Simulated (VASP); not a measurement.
# From one sheet to two: 1T-TiS2 monolayer, part 6 of 7

What are the lattice, gap and band positions of 1T-TiS2 monolayer, and what does a second sheet change?

VASP 6.6.1; r2SCAN with rVV10, no spin polarisation; plane waves and PAW (Ti, S).

So far, gap on the k-mesh (eV): step 2 (relaxing the monolayer) 0.182; step 3 (a second relaxation) 0.182; step 5 (the slab in a field, field -0.1) 0.182; step 7 (a rigid stacking) 0.118.

### Step 10. A rigid stacking

The input, INCAR:

```
SYSTEM = TiS2
PREC = Normal
ENCUT = 350
EDIFF = 1E-05
NELM = 120
ISMEAR = 0
SIGMA = 0.03
LREAL = .FALSE.
ALGO = Normal
METAGGA = R2SCAN
LUSE_VDW = .TRUE.
IVDW_NL = 2
BPARAM = 11.95
CPARAM = 0.0093
LASPH = .TRUE.
NBANDS = 22
LORBIT = 11
LWAVE = .FALSE.
LCHARG = .FALSE.
KPAR = 4
IDIPOL = 3
LDIPOL = .TRUE.
DIPOL = 0.5 0.5 0.5
```

The input, POSCAR:

```
TiS2
1.0
    3.4025475763      0.0000000000      0.0000000000
   -1.7012737881      2.9466926386      0.0000000000
    0.0000000000      0.0000000000     25.7424374952
Ti S
2 4
Direct
    0.0000000000      0.0000000000      0.3849911000
    0.0000000000      0.0000000000      0.6150089000
    0.3333333300      0.6666666700      0.3301940600
    0.6666666700      0.3333333300      0.4397881400
    0.6666666700      0.3333333300      0.5602118600
    0.3333333300      0.6666666700      0.6698059400
```

The input, KPOINTS:

```
Automatic mesh
0
Gamma
12 12 1
0 0 0
```

Potentials, in the order of the species: Ti and S (PBE family, release 64).

Started as:

```sh
$ mpirun -np 4 vasp_std
```

The log of the run:

```text
[... set-up lines as in an earlier step ...]
 entering main loop
       N       E                     dE             d eps       ncg     rms          rms(c)
Total rVV10 correction in eV:      0.8629989    41.0300624
Total rVV10 correction in eV:      0.8629989    41.0300624
Total rVV10 correction in eV:      0.8629989    41.0300624
Total rVV10 correction in eV:      0.8629989    41.0300624
DAV:   1     0.217656406929E+03    0.21766E+03   -0.92174E+03   836   0.849E+02
DAV:   2    -0.347485832956E+02   -0.25240E+03   -0.24498E+03  1236   0.218E+02
DAV:   3    -0.768245125858E+02   -0.42076E+02   -0.40806E+02  1106   0.100E+02
DAV:   4    -0.782824121091E+02   -0.14579E+01   -0.14545E+01  1022   0.225E+01
DAV:   5    -0.783313861179E+02   -0.48974E-01   -0.48970E-01  1114   0.425E+00    0.258E+01
Total rVV10 correction in eV:      0.8781797    41.0314793
Total rVV10 correction in eV:      0.8781797    41.0314793
Total rVV10 correction in eV:      0.8781797    41.0314793
Total rVV10 correction in eV:      0.8781797    41.0314793
[...]
Total rVV10 correction in eV:      0.8867773    41.0300765
DAV:  21    -0.654365053878E+02   -0.37810E-04   -0.47410E-06   462   0.118E-02    0.710E-03
Total rVV10 correction in eV:      0.8867399    41.0301015
Total rVV10 correction in eV:      0.8867399    41.0301015
Total rVV10 correction in eV:      0.8867399    41.0301015
Total rVV10 correction in eV:      0.8867399    41.0301015
DAV:  22    -0.654365229978E+02   -0.17610E-04   -0.25463E-06   464   0.110E-02    0.272E-03
Total rVV10 correction in eV:      0.8867271    41.0301118
Total rVV10 correction in eV:      0.8867271    41.0301118
Total rVV10 correction in eV:      0.8867271    41.0301118
Total rVV10 correction in eV:      0.8867271    41.0301118
DAV:  23    -0.654365298020E+02   -0.68042E-05   -0.11325E-06   418   0.781E-03
Total rVV10 correction in eV:      0.8867260    41.0300978
Total rVV10 correction in eV:      0.8867260    41.0300978
Total rVV10 correction in eV:      0.8867260    41.0300978
Total rVV10 correction in eV:      0.8867260    41.0300978
Total rVV10 correction in eV:      0.8867250    41.0301104
Total rVV10 correction in eV:      0.8867250    41.0301104
Total rVV10 correction in eV:      0.8867250    41.0301104
Total rVV10 correction in eV:      0.8867250    41.0301104
   1 F= -.65436530E+02 E0= -.65436362E+02  d E =-.335645E-03
```

Elapsed: 2.4 min, on 4 MPI ranks of AMD EPYC 7R43, shared host; peak memory 1.2 GiB; 7.7 min of CPU time.

From OUTCAR (step 10):

```text
  Total       -0.0969560     -0.0969560      0.6437039     -0.0000000      0.0000000      0.0000000
  in kB       -0.6018616     -0.6018616      3.9958390     -0.0000000      0.0000000      0.0000000
  external PRESSURE =       0.9307053 kB  Pullay stress =       0.0000000 kB

 POSITION                                       TOTAL-FORCE (eV/Angst)
 -----------------------------------------------------------------------------------
      0.00000      0.00000      9.91061         0.000000     -0.000000      0.058874
      0.00000      0.00000     15.83183         0.000000     -0.000000     -0.058874
     -0.00000      1.96446      8.50000        -0.000000      0.000000     -0.013991
      1.70127      0.98223     11.32122         0.000000     -0.000000     -0.292518
      1.70127      0.98223     14.42122         0.000000     -0.000000      0.292518
     -0.00000      1.96446     17.24244        -0.000000      0.000000      0.013991
 -----------------------------------------------------------------------------------
    total drift:                                0.000023     -0.000013     -0.000000

  FREE ENERGIE OF THE ION-ELECTRON SYSTEM (eV)
  ---------------------------------------------------
  free  energy   TOTEN  =       -65.4365298020 eV

  energy  without entropy=      -65.4361941572  energy(sigma->0) =      -65.43636198

[... 2 parts as in an earlier step ...]

[... 1 further part left out ...]
[key lines of the parts left out:]
E-fermi :  -1.6569
```

The gap is under twice the smearing width, so the edge states are partly filled and the run can't tell a small gap from a semimetal.

Energy at zero smearing: -65.43636 eV.

### Step 11. A rigid stacking

INCAR is that of step 10.

The input, POSCAR:

```
TiS2
1.0
    3.4025475763      0.0000000000      0.0000000000
   -1.7012737881      2.9466926386      0.0000000000
    0.0000000000      0.0000000000     25.7424374952
Ti S
2 4
Direct
    0.0000000000      0.0000000000      0.3849911000
    0.3333333300      0.6666666700      0.6150089000
    0.3333333300      0.6666666700      0.3301940600
    0.6666666700      0.3333333300      0.4397881400
    0.0000000000      1.0000000000      0.5602118600
    0.6666666700      0.3333333300      0.6698059400
```

KPOINTS is that of step 10.

Started as:

```sh
$ mpirun -np 4 vasp_std
```

The log of the run:

```text
[... set-up lines as in an earlier step ...]
 entering main loop
       N       E                     dE             d eps       ncg     rms          rms(c)
Total rVV10 correction in eV:      0.8622481    41.0300596
Total rVV10 correction in eV:      0.8622481    41.0300596
Total rVV10 correction in eV:      0.8622481    41.0300596
Total rVV10 correction in eV:      0.8622481    41.0300596
DAV:   1     0.220104498280E+03    0.22010E+03   -0.91914E+03   836   0.849E+02
DAV:   2    -0.353165339238E+02   -0.25542E+03   -0.24789E+03  1230   0.219E+02
DAV:   3    -0.768710565217E+02   -0.41555E+02   -0.40439E+02  1096   0.101E+02
DAV:   4    -0.783723449554E+02   -0.15013E+01   -0.14977E+01  1024   0.229E+01
DAV:   5    -0.784217811041E+02   -0.49436E-01   -0.49431E-01  1110   0.432E+00    0.257E+01
Total rVV10 correction in eV:      0.8765673    41.0315592
Total rVV10 correction in eV:      0.8765673    41.0315592
Total rVV10 correction in eV:      0.8765673    41.0315592
Total rVV10 correction in eV:      0.8765673    41.0315592
[...]
Total rVV10 correction in eV:      0.8826736    41.0304203
DAV:  17    -0.655352410599E+02   -0.78360E-03   -0.77798E-04   902   0.211E-01    0.104E-01
Total rVV10 correction in eV:      0.8827998    41.0303644
Total rVV10 correction in eV:      0.8827998    41.0303644
Total rVV10 correction in eV:      0.8827998    41.0303644
Total rVV10 correction in eV:      0.8827998    41.0303644
DAV:  18    -0.655353134993E+02   -0.72439E-04   -0.22254E-04  1038   0.956E-02    0.104E-01
Total rVV10 correction in eV:      0.8827877    41.0303625
Total rVV10 correction in eV:      0.8827877    41.0303625
Total rVV10 correction in eV:      0.8827877    41.0303625
Total rVV10 correction in eV:      0.8827877    41.0303625
DAV:  19    -0.655353100591E+02    0.34401E-05   -0.22645E-05   596   0.317E-02
Total rVV10 correction in eV:      0.8835179    41.0300849
Total rVV10 correction in eV:      0.8835179    41.0300849
Total rVV10 correction in eV:      0.8835179    41.0300849
Total rVV10 correction in eV:      0.8835179    41.0300849
Total rVV10 correction in eV:      0.8827630    41.0303519
Total rVV10 correction in eV:      0.8827630    41.0303519
Total rVV10 correction in eV:      0.8827630    41.0303519
Total rVV10 correction in eV:      0.8827630    41.0303519
   1 F= -.65535310E+02 E0= -.65535304E+02  d E =-.121550E-04
```

It took 2.1 min on 4 MPI ranks; peak memory 1.2 GiB; 6.6 min of CPU time.

From OUTCAR (step 11):

```text
  Total       -0.0820019     -0.0820019     -0.1546904     -0.0000000     -0.0000000      0.0000000
  in kB       -0.5090330     -0.5090330     -0.9602522     -0.0000000     -0.0000000      0.0000000
  external PRESSURE =      -0.6594394 kB  Pullay stress =       0.0000000 kB

 POSITION                                       TOTAL-FORCE (eV/Angst)
 -----------------------------------------------------------------------------------
      0.00000      0.00000      9.91061         0.000000     -0.000000      0.000144
     -0.00000      1.96446     15.83183         0.000000     -0.000000     -0.026845
     -0.00000      1.96446      8.50000         0.000000     -0.000000      0.018481
      1.70127      0.98223     11.32122        -0.000000      0.000000      0.010763
      0.00000      0.00000     14.42122         0.000000     -0.000000      0.003601
      1.70127      0.98223     17.24244        -0.000000      0.000000     -0.006143
 -----------------------------------------------------------------------------------
    total drift:                               -0.000012     -0.000000      0.003280

  FREE ENERGIE OF THE ION-ELECTRON SYSTEM (eV)
  ---------------------------------------------------
  free  energy   TOTEN  =       -65.5353100591 eV

  energy  without entropy=      -65.5352979041  energy(sigma->0) =      -65.53530398

[... 2 parts as in an earlier step ...]

[... 1 further part left out ...]
[key lines of the parts left out:]
E-fermi :  -1.6523
```

Energy at zero smearing: -65.53530 eV.

### Step 12. Relaxing the bilayer

The lowest stacking relaxes at the monolayer's lattice.

INCAR: that of step 11 with these lines changed.

```diff
@@ -3,3 +3,3 @@
 ENCUT = 350
-EDIFF = 1E-05
+EDIFF = 1E-07
 NELM = 120
@@ -20,2 +20,8 @@
 KPAR = 4
+IBRION = 2
+NSW = 70
+ISIF = 2
+EDIFFG = -0.004
+POTIM = 0.8
+MAXMIX = 40
 IDIPOL = 3
```

The input, POSCAR:

```
TiS2
1.0
    3.4025475763      0.0000000000      0.0000000000
   -1.7012737881      2.9466926386      0.0000000000
    0.0000000000      0.0000000000     25.7424374952
Ti S
2 4
Direct
    0.0000000000      0.0000000000      0.3849911000
    0.0000000000      0.0000000000      0.6150089000
    0.3333333300      0.6666666700      0.3301940600
    0.6666666700      0.3333333300      0.4397881400
    0.3333333300      0.6666666700      0.5602118600
    0.6666666700      0.3333333300      0.6698059400
```

KPOINTS is that of step 11.

Started as:

```sh
$ mpirun -np 4 vasp_std
```

The log of the run:

```text
[... set-up lines as in an earlier step ...]
 entering main loop
       N       E                     dE             d eps       ncg     rms          rms(c)
Total rVV10 correction in eV:      0.8621882    41.0300572
Total rVV10 correction in eV:      0.8621882    41.0300572
Total rVV10 correction in eV:      0.8621882    41.0300572
Total rVV10 correction in eV:      0.8621882    41.0300572
[... 5 cycles as in an earlier step ...]
Total rVV10 correction in eV:      0.8763949    41.0316131
Total rVV10 correction in eV:      0.8763949    41.0316131
Total rVV10 correction in eV:      0.8763949    41.0316131
Total rVV10 correction in eV:      0.8763949    41.0316131
[... 1 cycle as in an earlier step ...]
Total rVV10 correction in eV:      0.8685927    41.0337063
Total rVV10 correction in eV:      0.8685927    41.0337063
Total rVV10 correction in eV:      0.8685927    41.0337063
Total rVV10 correction in eV:      0.8685927    41.0337063
[... 1 cycle as in an earlier step ...]
Total rVV10 correction in eV:      0.8730811    41.0311726
Total rVV10 correction in eV:      0.8730811    41.0311726
Total rVV10 correction in eV:      0.8730811    41.0311726
Total rVV10 correction in eV:      0.8730811    41.0311726
[... 1 cycle as in an earlier step ...]
Total rVV10 correction in eV:      0.8741733    41.0317300
Total rVV10 correction in eV:      0.8741733    41.0317300
Total rVV10 correction in eV:      0.8741733    41.0317300
Total rVV10 correction in eV:      0.8741733    41.0317300
[... 1 cycle as in an earlier step ...]
Total rVV10 correction in eV:      0.8749158    41.0313816
Total rVV10 correction in eV:      0.8749158    41.0313816
Total rVV10 correction in eV:      0.8749158    41.0313816
Total rVV10 correction in eV:      0.8749158    41.0313816
[... 1 cycle as in an earlier step ...]
Total rVV10 correction in eV:      0.8759839    41.0313280
Total rVV10 correction in eV:      0.8759839    41.0313280
Total rVV10 correction in eV:      0.8759839    41.0313280
Total rVV10 correction in eV:      0.8759839    41.0313280
[... 1 cycle as in an earlier step ...]
Total rVV10 correction in eV:      0.8808743    41.0310689
Total rVV10 correction in eV:      0.8808743    41.0310689
Total rVV10 correction in eV:      0.8808743    41.0310689
Total rVV10 correction in eV:      0.8808743    41.0310689
[... 1 cycle as in an earlier step ...]
Total rVV10 correction in eV:      0.8810570    41.0309843
Total rVV10 correction in eV:      0.8810570    41.0309843
Total rVV10 correction in eV:      0.8810570    41.0309843
Total rVV10 correction in eV:      0.8810570    41.0309843
[... 1 cycle as in an earlier step ...]
Total rVV10 correction in eV:      0.8810568    41.0309525
Total rVV10 correction in eV:      0.8810568    41.0309525
Total rVV10 correction in eV:      0.8810568    41.0309525
Total rVV10 correction in eV:      0.8810568    41.0309525
[... 1 cycle as in an earlier step ...]
[...]
Total rVV10 correction in eV:      0.8830784    41.0300909
Total rVV10 correction in eV:      0.8830784    41.0300909
DAV:  25    -0.655490895635E+02   -0.98126E-05   -0.83074E-07   850   0.700E-03    0.725E-03
Total rVV10 correction in eV:      0.8830680    41.0300885
Total rVV10 correction in eV:      0.8830680    41.0300885
Total rVV10 correction in eV:      0.8830680    41.0300885
Total rVV10 correction in eV:      0.8830680    41.0300885
DAV:  26    -0.655490951793E+02   -0.56158E-05   -0.47665E-07   756   0.569E-03    0.257E-03
Total rVV10 correction in eV:      0.8830663    41.0300819
Total rVV10 correction in eV:      0.8830663    41.0300819
Total rVV10 correction in eV:      0.8830663    41.0300819
Total rVV10 correction in eV:      0.8830663    41.0300819
DAV:  27    -0.655490975077E+02   -0.23284E-05   -0.18241E-07   624   0.401E-03    0.732E-04
Total rVV10 correction in eV:      0.8830677    41.0300748
Total rVV10 correction in eV:      0.8830677    41.0300748
Total rVV10 correction in eV:      0.8830677    41.0300748
Total rVV10 correction in eV:      0.8830677    41.0300748
DAV:  28    -0.655491002861E+02   -0.27784E-05   -0.19572E-07   708   0.399E-03    0.625E-04
Total rVV10 correction in eV:      0.8830676    41.0300705
Total rVV10 correction in eV:      0.8830676    41.0300705
Total rVV10 correction in eV:      0.8830676    41.0300705
Total rVV10 correction in eV:      0.8830676    41.0300705
DAV:  29    -0.655491009064E+02   -0.62033E-06   -0.22437E-07   732   0.487E-03    0.104E-03
Total rVV10 correction in eV:      0.8830678    41.0300694
Total rVV10 correction in eV:      0.8830678    41.0300694
Total rVV10 correction in eV:      0.8830678    41.0300694
Total rVV10 correction in eV:      0.8830678    41.0300694
DAV:  30    -0.655491008876E+02    0.18830E-07   -0.32354E-07   730   0.743E-03
Total rVV10 correction in eV:      0.8830692    41.0300683
Total rVV10 correction in eV:      0.8830692    41.0300683
Total rVV10 correction in eV:      0.8830692    41.0300683
Total rVV10 correction in eV:      0.8830692    41.0300683
Total rVV10 correction in eV:      0.8830680    41.0300689
Total rVV10 correction in eV:      0.8830680    41.0300689
Total rVV10 correction in eV:      0.8830680    41.0300689
Total rVV10 correction in eV:      0.8830680    41.0300689
   1 F= -.65549101E+02 E0= -.65549095E+02  d E =-.655491E+02
[... from here on, the cycles between the ionic steps are left out ...]
   2 F= -.65549275E+02 E0= -.65549268E+02  d E =-.174341E-03
   4 F= -.65549390E+02 E0= -.65549380E+02  d E =-.624293E-04
   7 F= -.65550252E+02 E0= -.65550236E+02  d E =-.925324E-03
  10 F= -.65551406E+02 E0= -.65551402E+02  d E =-.115307E-02
  13 F= -.65552299E+02 E0= -.65552295E+02  d E =-.605744E-03
  16 F= -.65553258E+02 E0= -.65553248E+02  d E =-.944989E-03
  19 F= -.65553707E+02 E0= -.65553695E+02  d E =-.449226E-03
  22 F= -.65553891E+02 E0= -.65553885E+02  d E =-.184266E-03
  25 F= -.65553982E+02 E0= -.65553975E+02  d E =-.542001E-04
  28 F= -.65554034E+02 E0= -.65554025E+02  d E =-.174314E-04
  31 F= -.65554083E+02 E0= -.65554076E+02  d E =-.484799E-04
  34 F= -.65554124E+02 E0= -.65554116E+02  d E =-.128375E-04
  35 F= -.65554139E+02 E0= -.65554130E+02  d E =-.277863E-04
[...]
hard stop encountered!  aborting job ...
[...]
|     The electronic self-consistency was not achieved in the given           |
[...]
soft stop encountered!  aborting job ...
  36 F= -.65554156E+02 E0= -.65554147E+02  d E =-.174283E-04
 deleting file STOPCAR
```

Wall time 40 min (4 MPI ranks); peak memory 1.2 GiB.

Step by step (22 of 35):

```tsv
step	energy less that of the first step (eV)	largest force (eV/Å)
1	0.0000	0.0315
3	-0.0002	0.0561
4	-0.0003	0.0574
6	-0.0008	0.0694
7	-0.0012	0.0866
9	-0.0024	0.0439
11	-0.0026	0.0766
12	-0.0030	0.0485
14	-0.0032	0.0688
16	-0.0042	0.0623
17	-0.0045	0.0393
19	-0.0046	0.0321
20	-0.0047	0.0186
22	-0.0048	0.0359
24	-0.0049	0.0163
25	-0.0049	0.0162
27	-0.0049	0.0129
29	-0.0049	0.0104
30	-0.0050	0.0112
32	-0.0050	0.0086
33	-0.0050	0.0147
35	-0.0050	0.0131
```

The atoms that moved most (Å):

```tsv
atom	dx	dy	dz	length
Ti2	0.000	0.000	-0.081	0.081
Ti1	0.000	0.000	0.081	0.081
S3	0.000	0.000	0.080	0.080
S6	0.000	0.000	-0.080	0.080
S4	0.000	0.000	0.079	0.079
S5	0.000	0.000	-0.079	0.079
```

Final coordinates:

```xyz
6
Lattice="3.4025 0.0000 0.0000 -1.7013 2.9467 0.0000 0.0000 0.0000 25.7424" Properties=species:S:1:pos:R:3
Ti    0.0000    0.0000    9.9920
Ti    0.0000    0.0000   15.7504
S     0.0000    1.9645    8.5796
S     1.7013    0.9822   11.3998
S     0.0000    1.9645   14.3426
S     1.7013    0.9822   17.1628
```

The stop cut the electronic loop of the last step short, so that step is set aside; the step before it may be unsound too where the loop had begun to diverge.

The run met its time limit with a largest force of 0.01 eV/Å at its last finished step, short of the threshold. The session accepts it under a looser, picked bar, without proof that a minimum is near.

(Continued in part 7 of 7.)

[Lines on the potential files, build, host, timing and source positions are cut from VASP's logs without a mark.]

[Logs are printed without paths, hosts, clocks, repeated set-up lines and the standing remarks that a program may print on its own settings, such as how far it seeks lower states.]

[Hosts, paths, dates, database ids (printed as entryN), source tags and the programs' standing remarks are cut or masked in the printed files.]

[Runs that stopped without an error message from VASP are left out.]

[In band tables of VASP the shares of atoms and orbitals are scaled to a sum of 1 inside the atoms' spheres.]
